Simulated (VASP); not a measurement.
VASP runs on Ca3PbO (space group Pm-3m) share one base input (LDA (Ceperley-Alder, Perdew-Zunger), plane waves, VASP's LDA PAW potentials (set 64)) and change the settings named in each case.

**POSCAR**
```
Ca3PbO
1
    4.8459300000     0.0000000000     0.0000000000
    0.0000000000     4.8459300000     0.0000000000
    0.0000000000     0.0000000000     4.8459300000
Ca Pb O
3 1 1
Direct
  0.5000000000   0.0000000000   0.5000000000
  0.0000000000   0.5000000000   0.5000000000
  0.5000000000   0.5000000000   0.0000000000
  0.0000000000   0.0000000000   0.0000000000
  0.5000000000   0.5000000000   0.5000000000
```

KPOINTS:
```
Automatic mesh
0
Gamma
6 6 6
0 0 0
```

### INCAR
```
SIGMA = 0.1
NELM = 100   # most electronic steps
SYSTEM = Ca3PbO
ENCUT = 400
LASPH = .TRUE.
ISMEAR = 0   # Gaussian
LREAL = .FALSE.
LCHARG = .FALSE.
PREC = Accurate
LMAXMIX = 4   # l cut-off of mixed one-centre charges
EDIFF = 1E-6
ISIF = 2   # forces and stress, cell fixed
ALGO = Normal
LWAVE = .FALSE.
```

POTCAR, in this order: Ca_sv Pb_d O (LDA.64 set). Program: vasp_std.

```json
[
 {"change": "base run", "E(σ→0) (eV/atom)": "-5.0287", "pressure (GPa)": "-4.67", "−TS (eV)": "-0.0014"},
 {"change": "GGA = PS, POTCAR Ca_sv Pb_d O (PBE.64 set)", "E(σ→0) (eV/atom)": "-4.7476", "pressure (GPa)": "-2.28", "−TS (eV)": "-0.0014"},
 {"change": "GGA_COMPAT = .FALSE., LNONCOLLINEAR = .TRUE., LSORBIT = .TRUE., MAGMOM = 0.0 0.0 0.0 0.0 0.0 0.0 0.0 0.0 0.0 0.0 0.0 0.0 0.0 0.0 0.0, program vasp_ncl", "E(σ→0) (eV/atom)": "-5.1419", "pressure (GPa)": "-4.79", "−TS (eV)": "-0.0009"},
 {"change": "KPOINTS 2×2×2 Γ-centred mesh", "E(σ→0) (eV/atom)": "-4.8365", "pressure (GPa)": "-4.76", "−TS (eV)": "-0.0281"}
]
```
 Energies of different potentials or functionals have different zeros.  Unless said otherwise, spin-orbit coupling is left out, though it shifts the bands of the heavy elements here. At 400 eV the pressure can carry a Pulay error.

Left out are runs that ran out of time, are held back, or changed the cell or the kind of run, fixed moments of cells without a moment, rows past the twelfth, gaps on odd meshes, pressures of charged cells and columns that move by less than the noise.

The structure comes from a computed database's Ca3PbO entry (Pm-3m); how it stands against other phases isn't given here. The cell was not relaxed at this level.
